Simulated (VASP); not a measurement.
All values below come from PBEsol GGA, VASP's PBE PAW potentials (set 64) (plane waves; VASP).

A VASP calculation is set up with these files.

**INCAR**
```
SYSTEM=PtP
PREC=Accurate; ENCUT=400; LREAL=.FALSE.
LASPH=.TRUE.; ICHARG=11
EDIFF=1E-7; NELM=100; ALGO=Normal
LMAXMIX=6
ISMEAR=0; SIGMA=0.05
GGA=PS
LWAVE=.FALSE.; LCHARG=.FALSE.; LORBIT=11
```

### KPOINTS
```
k-points along high-symmetry lines
10
Line-mode
Reciprocal
  0.000000   0.000000   0.000000 ! GAMMA
  0.500000  -0.000000   0.000000 ! M

  0.500000  -0.000000   0.000000 ! M
  0.333333   0.333333   0.000000 ! K

  0.333333   0.333333   0.000000 ! K
  0.000000   0.000000   0.000000 ! GAMMA

  0.000000   0.000000   0.000000 ! GAMMA
  0.000000   0.000000   0.500000 ! A

  0.000000   0.000000   0.500000 ! A
  0.500000  -0.000000   0.500000 ! L

  0.500000  -0.000000   0.500000 ! L
  0.333333   0.333333   0.500000 ! H

  0.333333   0.333333   0.500000 ! H
  0.000000   0.000000   0.500000 ! A

  0.500000  -0.000000   0.500000 ! L
  0.500000  -0.000000   0.000000 ! M

  0.333333   0.333333   0.500000 ! H
  0.333333   0.333333   0.000000 ! K
```

### POSCAR
```
PtP
3.6851560
  0.9999999899   0.0000000000   0.0000000000
 -0.4999999950   0.8660253207   0.0000000000
  0.0000000000   0.0000000000   1.7162231949
Pt P
2 2
direct
  0.3333330000   0.6666670000   0.0044727876
  0.6666670000   0.3333330000   0.5044727876
  0.3333330000   0.6666670000   0.3705272124
  0.6666670000   0.3333330000   0.8705272124
```

POTCAR, in this order: Pt P (PBE.64 set). Program: vasp_std. Read from the step before: CHGCAR.

Output of the run:

**OSZICAR**
```
       N       E                     dE             d eps       ncg     rms          rms(c)
DAV:   1     0.128374347745E+03    0.12837E+03   -0.12501E+04  3420   0.116E+03
DAV:   2    -0.216324916178E+02   -0.15001E+03   -0.14297E+03  4063   0.241E+02
DAV:   3    -0.270904575362E+02   -0.54580E+01   -0.53266E+01  4028   0.459E+01
DAV:   4    -0.271759469906E+02   -0.85489E-01   -0.85309E-01  4039   0.636E+00
DAV:   5    -0.271779305663E+02   -0.19836E-02   -0.19832E-02  4181   0.906E-01
DAV:   6    -0.271779919306E+02   -0.61364E-04   -0.61363E-04  4215   0.153E-01
DAV:   7    -0.271779941905E+02   -0.22598E-05   -0.22593E-05  4184   0.259E-02
DAV:   8    -0.271779942851E+02   -0.94574E-07   -0.95168E-07  3917   0.484E-03
   1 F= -.27177994E+02 E0= -.27177110E+02  d E =-.176847E-02
```

**OUTCAR**
```
 val. band max:        7.3773185824   @ k =   0.2222   0.2222   0.0000

 cond. band min:       7.3898035148   @ k =   0.3333   0.0000   0.0000



 k-point     1 :       0.0000    0.0000    0.0000
  band No.  band energies     occupation
      1      -5.7938      2.00000
      2      -4.4054      2.00000
      3       1.0863      2.00000
      4       1.1408      2.00000
      5       1.3528      2.00000
      6       1.3528      2.00000
      7       1.6737      2.00000
      8       1.6737      2.00000
      9       3.3653      2.00000
     10       3.3653      2.00000
     11       3.9400      2.00000
     12       3.9400      2.00000
     13       4.1523      2.00000
     14       9.3487      0.00000
     15       9.3487      0.00000
     16      10.6178      0.00000
     17      11.2473      0.00000
     18      11.7391      0.00000
     19      11.7397      0.00000

 k-point     2 :       0.0556    0.0000    0.0000
  band No.  band energies     occupation
      1      -5.7596      2.00000
      2      -4.3835      2.00000
      3       1.1013      2.00000
      4       1.1604      2.00000
      5       1.3267      2.00000
      6       1.3694      2.00000
      7       1.6678      2.00000
      8       1.6994      2.00000
      9       3.3351      2.00000
     10       3.3609      2.00000
     11       3.8872      2.00000
     12       3.9491      2.00000
     13       4.2130      2.00000
     14       9.1436      0.00000
     15       9.2586      0.00000
     16      10.6280      0.00000
     17      11.1782      0.00000
     18      11.6509      0.00000
     19      11.6890      0.00000

 k-point     3 :       0.1111    0.0000    0.0000
  band No.  band energies     occupation
      1      -5.6587      2.00000
      2      -4.3205      2.00000
      3       1.1226      2.00000
      4       1.2159      2.00000
      5       1.2800      2.00000
      6       1.4157      2.00000
      7       1.6536      2.00000
      8       1.7746      2.00000
...
```

The density is held fixed in this step, so its total energy and stress have no physical meaning. The bands are those of a metal: the "val. band max" and "cond. band min" in OUTCAR are only the highest filled and lowest empty states at the sampled k-points, and the small distance between them is no band gap. Unless said otherwise, spin-orbit coupling is left out, though it shifts the bands of the heavy elements here.

The structure was generated: PtP was put into the wurtzite type (P6_3mc), which need not be its known phase. It was relaxed first, which changed the volume by -16 %.
